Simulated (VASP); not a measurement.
Input:

```
CELL_PARAMETERS angstrom
      2.06295    -3.57314     0.00000
      2.06295     3.57314     0.00000
      0.00000     0.00000     6.70342
ATOMIC_POSITIONS crystal
  Cd 0.66667 0.33333 0.50002
  Cd 0.33333 0.66667 0.00002
  S  0.66667 0.33333 0.87698
  S  0.33333 0.66667 0.37698
```

These are PBEsol GGA, VASP's PBE PAW potentials (set 64) (plane waves; VASP) values and carry that method's errors. Settings: 480 eV cut-off, 6×6×4 Γ-centred mesh, Gaussian smearing of 0.050 eV, potentials Cd S.

Each relaxation starts from this cell; other phases were not tried.

**Question.** The cell is relaxed at 5 GPa. What happens?

**Answer.** The volume per atom goes from 24.71 to 23.20 Å³ (-6.1 %), and the cell becomes a = b = 4.040 Å, c = 6.565 Å, α = β = 90.00°, γ = 120.00°, space group P6_3mc. The gap on the mesh goes from 1.10 to 1.24 eV.

**Question.** The cell is relaxed at 15 GPa. What happens?

**Answer.** The volume per atom goes from 24.71 to 21.03 Å³ (-14.9 %), and the cell becomes a = b = 3.8924 Å, c = 6.4122 Å, α = β = 90.00°, γ = 120.00°, space group P6_3mc. The gap on the mesh goes from 1.10 to 1.41 eV.

Failed runs are left out, and for metals the shear rows, which the mesh's noise covers.

The compound is CdS in the wurtzite structure.
